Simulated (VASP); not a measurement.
# LuI3 in VASP: further runs, part 2 of 2

VASP 6.6.1.

## Step 3: Single point, PBEsol (atom 2 (I) moved 0.05 Å along y)

File INCAR:

```
SYSTEM = LuI3
  PREC = Accurate
  ENCUT = 520
  EDIFF = 1E-6
  ISMEAR = 0
  SIGMA = 0.05
  LREAL = .FALSE.
  LASPH = .TRUE.
  NELM = 100
  ALGO = Normal
  ISIF = 2
  LWAVE = .FALSE.
  LCHARG = .TRUE.
  GGA = PS
  LELF = .TRUE.
  LVHAR = .TRUE.
  NBANDS = 31
```

File KPOINTS:

```
regular mesh
0
G
  6 6 6
  0 0 0
```

File POSCAR:

```
LuI3
1.0
    5.8434353077      0.0000000000      0.0000000000
    0.0000000000      5.8434353077      0.0000000000
    0.0000000000      0.0000000000      5.8434353077
Lu I
1 3
Direct
    0.0000000000      0.0000000000      0.0000000000
    0.5000000000      0.0085566105      0.0000000000
    0.0000000000      0.0000000000      0.5000000000
    0.0000000000      0.5000000000      0.0000000000
```

Potentials or basis: VASP PAW PBE potentials, release 64 (Lu, I).

The run is started by

```bash
> cat potpaw_PBE.64/Lu/POTCAR potpaw_PBE.64/I/POTCAR > POTCAR
> mpirun -np 1 vasp_std > vasp.out
```

OUTCAR:

```text
SYSTEM = LuI3
   PREC = Accurate
   ENCUT = 520
   EDIFF = 1E-6
   ISMEAR = 0
   LREAL = .FALSE.
   LASPH = .TRUE.
   NELM = 100
   ISIF = 2
   GGA = PS

 ion  position               nearest neighbor table
   1  0.000  0.000  0.000-   3 2.92   4 2.92   3 2.92   4 2.92   2 2.92   2 2.92
   2  0.500  0.009  0.000-   1 2.92   1 2.92
   3  0.000  0.000  0.500-   1 2.92   1 2.92
   4  0.000  0.500  0.000-   1 2.92   1 2.92

  LATTYP: Found a simple cubic cell.
 ALAT       =     5.8434353077

  Lattice vectors:

 A1 = (   5.8434353077,   0.0000000000,   0.0000000000)
 A2 = (   0.0000000000,   5.8434353077,   0.0000000000)
 A3 = (   0.0000000000,   0.0000000000,   5.8434353077)

Analysis of symmetry for initial positions (statically):
=====================================================================
 Subroutine PRICEL returns:
 Original cell was already a primitive cell.

 Routine SETGRP: Setting up the symmetry group for a
 simple cubic supercell.

 Subroutine GETGRP returns: Found  4 space group operations
 (whereof  4 operations were pure point group operations)
 out of a pool of 48 trial point group operations.

The static configuration has the point symmetry C_2v.

Analysis of symmetry for dynamics (positions and initial velocities):
=====================================================================
 Subroutine PRICEL returns:
 Original cell was already a primitive cell.

 Routine SETGRP: Setting up the symmetry group for a
 simple cubic supercell.

 Subroutine GETGRP returns: Found  4 space group operations
 (whereof  4 operations were pure point group operations)
 out of a pool of 48 trial point group operations.

The dynamic configuration has the point symmetry C_2v.

 Subroutine INISYM returns: Found  4 space group operations
 (whereof  4 operations are pure point group operations),
 and found     1 'primitive' translations

----------------------------------------------------------------------------------------

                                     Primitive cell

  volume of cell :     199.5284

  direct lattice vectors                    reciprocal lattice vectors
     5.843435308  0.000000000  0.000000000     0.171132210  0.000000000  0.000000000
     0.000000000  5.843435308  0.000000000     0.000000000  0.171132210  0.000000000
     0.000000000  0.000000000  5.843435308     0.000000000  0.000000000  0.171132210

  length of vectors
     5.843435308  5.843435308  5.843435308     0.171132210  0.171132210  0.171132210

  position of ions in fractional coordinates (direct lattice)
     0.000000000  0.000000000  0.000000000
     0.500000000  0.008556611  0.000000000
     0.000000000  0.000000000  0.500000000
     0.000000000  0.500000000  0.000000000

  ion indices of the primitive-cell ions
   primitive index   ion index
                 1           1
                 2           2
                 3           3
                 4           4

----------------------------------------------------------------------------------------

 KPOINTS: regular mesh

Automatic generation of k-mesh.
 Grid dimensions read from file:
 generate k-points for:    6    6    6

 Generating k-lattice:

  Cartesian coordinates                     Fractional coordinates (reciprocal lattice)
     0.028522035  0.000000000  0.000000000     0.166666667  0.000000000  0.000000000
     0.000000000  0.028522035  0.000000000     0.000000000  0.166666667  0.000000000
     0.000000000  0.000000000  0.028522035     0.000000000  0.000000000  0.166666667

  Length of vectors
     0.028522035  0.028522035  0.028522035

  Shift w.r.t. Gamma in fractional coordinates (k-lattice)
     0.000000000  0.000000000  0.000000000

 Subroutine IBZKPT returns following result:
 ===========================================

 Found     64 irreducible k-points:

 Following reciprocal coordinates:
            Coordinates               Weight
  0.000000  0.000000  0.000000      1.000000
  0.166667  0.000000  0.000000      2.000000
  0.000000  0.166667  0.000000      2.000000
  0.000000  0.000000  0.166667      2.000000
  0.333333  0.000000  0.000000      2.000000
  0.000000  0.333333  0.000000      2.000000
[... 16 lines left out ...]
 -0.166667  0.500000  0.000000      2.000000
  0.500000  0.000000  0.166667      2.000000
 [... further k-points ...]
   k-points           NKPTS =     64   k-points in BZ     NKDIM =     64   number of bands    NBANDS=     31
   number of dos      NEDOS =    301   number of ions     NIONS =      4
   total plane-waves  NPLWV = 110592
   dimension x,y,z NGX =    48 NGY =   48 NGZ =   48
   dimension x,y,z NGXF=    96 NGYF=   96 NGZF=   96
   ions per type =               1   3
   NGX,Y,Z   is equivalent  to a cutoff of  13.66, 13.66, 13.66 a.u.
   NGXF,Y,Z  is equivalent  to a cutoff of  27.31, 27.31, 27.31 a.u.
 SYSTEM =  LuI3
   PREC   = accura    normal or accurate (medium, high low for compatibility)
   ISTART =      0    job   : 0-new  1-cont  2-samecut
   ICHARG =      2    charge: 1-file 2-atom 10-const
   ISPIN  =      1    spin polarized calculation?
   LNONCOLLINEAR =      F non collinear calculations
   LSORBIT =      F    spin-orbit coupling
   LASPH  =      T    aspherical Exc in radial PAW
   ENCUT  =  520.0 eV  38.22 Ry    6.18 a.u.  10.86 10.86 10.86*2*pi/ulx,y,z
   NELM   =    100;   NELMIN=  2; NELMDL= -5     # of ELM steps
   EDIFF  = 0.1E-05   stopping-criterion for ELM
   LREAL  =      F    real-space projection
   EDIFFG = 0.1E-04   stopping-criterion for IOM
   NSW    =      0    number of steps for IOM
   IBRION =     -1    ionic relax: 0-MD 1-quasi-New 2-CG
   NFREE  =      0    steps in history (QN), initial steepest desc. (CG)
   ISIF   =      2    stress and relaxation
   ISYM   =      2    0-nonsym 1-usesym 2-fastsym
   POTIM  = 0.5000    time-step for ionic-motion
   TEBEG  =    0.0;   TEEND  =   0.0 temperature during run
   PSTRESS=    0.0 pullay stress
   NELECT =      46.0000    total number of electrons
   NUPDOWN=      -1.0000    fix difference up-down
   EMIN   =  10.00;   EMAX   =-10.00  energy-range for DOS
   EFERMI =   0.00;   METHOD = LEGACY
   ISMEAR =     0;   SIGMA  =   0.05  broadening in eV -4-tet -1-fermi 0-gaus
   EFERMI_NEDOS =   21; number of points for ismear=-14 and -15
   IALGO  =     38    algorithm
   IMIX   =      4    mixing-type and parameters
     AMIX     =   0.40;   BMIX     =  1.00
     AMIX_MAG =   1.60;   BMIX_MAG =  1.00
  volume/ion in A,a.u.               =      49.88       336.62
  Fermi-wavevector in a.u.,A,eV,Ry     =   1.003828  1.896959 13.710185  1.007670
  Thomas-Fermi vector in A             =   2.136405
   LORBIT       =      0    0 simple, 1 ext, 2 COOP (PROOUT), +10 PAW based schemes
   GGA     = PS    functional components
   LHFCALC =     F    Hartree Fock is set to
   AEXX    =    0.0000 exact exchange contribution
   IVDW    =     0    specifies the selected vdW correction
   LEPSILON=     F    determine dielectric tensor
   LRPA    =     F    only Hartree local field effects (RPA)
 non-spin polarized calculation
 Gauss-broadening in eV      SIGMA  =   0.05
  energy-cutoff  :      520.00
  volume of cell :      199.53
 maximum number of plane-waves:      5449
 NGX is ok and might be reduce to    48
   NGX = 21   NGY = 21   NGZ = 21

 number of electron      46.0000012 magnetization

 Free energy of the ion-electron system (eV)
  ---------------------------------------------------
  ext. energy  EPLUGINS =         0.00000000
  ---------------------------------------------------
  free energy    TOTEN  =       -14.79870919 eV

  energy without entropy =      -14.79870919  energy(sigma->0) =      -14.79870919

 E-fermi :   0.5106     XC(G=0):  -7.1616

 val. band max:        0.1914830822   @ k =   0.5000   0.5000   0.5000
 cond. band min:       2.3421179609   @ k =   0.0000   0.0000   0.0000
 fundamental gap:      2.1506348786
 Fermi energy:         0.5106312392

 k-point     1 :       0.0000    0.0000    0.0000
  band No.  band energies     occupation
      1     -55.9855      2.00000
      2     -26.6603      2.00000
      3     -26.6602      2.00000
      4     -26.6599      2.00000
      5     -11.9360      2.00000
      6     -11.2754      2.00000
[... 805 lines left out ...]
     30       6.8416      0.00000
     31       7.8375      0.00000

 [... further k-points ...]

------------------------ aborting loop because EDIFF is reached ----------------------------------------

  FORCE on cell =-STRESS in cart. coord.  units (eV):
  Direction    XX          YY          ZZ          XY          YZ          ZX
  --------------------------------------------------------------------------------------
  -------------------------------------------------------------------------------------
  Total        0.1108454      0.1177800      0.1150736      0.0000000      0.0000000      0.0000000
  in kB        0.8900685      0.9457521      0.9240206      0.0000000      0.0000000      0.0000000
  external PRESSURE =       0.9199471 kB  Pullay stress =       0.0000000 kB

 VOLUME and BASIS-vectors are now :
 -----------------------------------------------------------------------------
  energy-cutoff  :      520.00
  volume of cell :      199.53
      direct lattice vectors                 reciprocal lattice vectors
     5.843435308  0.000000000  0.000000000     0.171132210  0.000000000  0.000000000
     0.000000000  5.843435308  0.000000000     0.000000000  0.171132210  0.000000000
     0.000000000  0.000000000  5.843435308     0.000000000  0.000000000  0.171132210

 POSITION                                       TOTAL-FORCE (eV/Angst)
 -----------------------------------------------------------------------------------
      0.00000      0.00000      0.00000         0.000000     -0.019469      0.000000
      2.92172      0.05000      0.00000         0.000000     -0.022556      0.000000
      0.00000      0.00000      2.92172         0.000000     -0.005282      0.000000
      0.00000      2.92172      0.00000         0.000000      0.047307      0.000000
 -----------------------------------------------------------------------------------
    total drift:                               -0.000000      0.000080      0.000000

  FREE ENERGIE OF THE ION-ELECTRON SYSTEM (eV)
  ---------------------------------------------------
  free  energy   TOTEN  =       -14.7987091889 eV

  energy  without entropy=      -14.7987091889  energy(sigma->0) =      -14.79870919
```

Wall time 3.8 min (1 thread of AMD EPYC 9R45 (Zen 5), shared host); peak memory 0.55 GiB.

What came out:

- Free energy: -14.7987 eV
- Pressure: 0.1 GPa
- Largest force: 0.047 eV/Å
- Band gap on the k mesh: 2.15 eV (least direct gap 2.65 eV)

Forces in eV/Å, atoms in the order of the input:
```
Lu   0.000 -0.019  0.000
I    0.000 -0.023  0.000
I    0.000 -0.005  0.000
I    0.000  0.047  0.000
```

Caveat: the cell differs from its parent crystal (atom 2 (I) moved 0.05 Å along y); the PAW data sets were made with another functional, which shifts forces and pressure a little; spin-orbit coupling is left out, which moves the levels of the heavy elements.

## Step 4: Single point, PBEsol (47.89 Å³/atom)

This run uses another cell than the first one, of 47.89 Å³/atom.

File INCAR:

```
ALGO = Normal
EDIFF = 1E-6
ENCUT = 520
GGA = PS
ISIF = 2
ISMEAR = 0
LASPH = T
LCHARG = F
LREAL = F
LWAVE = F
NBANDS = 31
NELM = 100
PREC = Accurate
SIGMA = 0.05
```

File KPOINTS:

```
k-points
0
Gamma
  6 6 6
```

File POSCAR:

```
LuI3
1.0
    5.7644602846      0.0000000000      0.0000000000
    0.0000000000      5.7644602846      0.0000000000
    0.0000000000      0.0000000000      5.7644602846
Lu I
1 3
Direct
    0.0000000000      0.0000000000      0.0000000000
    0.5000000000      0.0000000000      0.0000000000
    0.0000000000      0.0000000000      0.5000000000
    0.0000000000      0.5000000000      0.0000000000
```

The run is started by

```bash
> cat potpaw_PBE.64/Lu/POTCAR potpaw_PBE.64/I/POTCAR > POTCAR
> mpirun -np 1 vasp_std > vasp.out
```

It took 73 s on 1 thread of AMD EPYC 9R45 (Zen 5), shared host; peak memory 0.36 GiB.

It converged, with:

```
Free energy            : -14.7663 eV
Pressure               : 1.3 GPa
Band gap on the k mesh : 2.09 eV (least direct gap 2.59 eV)
```

Levels at points of the mesh, in eV from the valence-band top:
```csv
k point,band 21,band 22,band 23,band 24,band 25,band 26
"(0.00, 0.00, 0.00)",-0.50,-0.50,-0.50,2.09,2.09,2.09
"(0.50, 0.00, 0.00)",-1.04,-0.63,-0.63,2.13,3.32,3.75
"(0.50, 0.50, 0.00)",-1.33,-1.33,-0.01,3.61,3.77,3.77
"(0.50, 0.50, 0.50)",0.00,0.00,0.00,4.44,4.44,4.44
```

Caveat: the PAW data sets were made with another functional, which shifts forces and pressure a little; spin-orbit coupling is left out, which moves the levels of the heavy elements.

## Step 5: Overview

```tsv
cell	gap on the mesh (eV)	pressure (GPa)
a = 6.122 Å, 4 atoms, atomic positions A	2.00	-2.6
a = 5.843 Å, 4 atoms, atomic positions B	2.15	0.1
a = 5.764 Å, 4 atoms, atomic positions A	2.09	1.3
```

Alike in all rows: task single point; level PBEsol; potentials or basis VASP PAW PBE potentials, release 64 (Lu, I); no spin polarisation; k mesh 6 × 6 × 6; cutoff (eV) 520; smearing gaussian 0.05 eV.

Caveats: the PAW data sets were made with another functional, which shifts forces and pressure a little; spin-orbit coupling is left out, which moves the levels of the heavy elements.

Absolute energies hang on the potentials; compare differences alone.
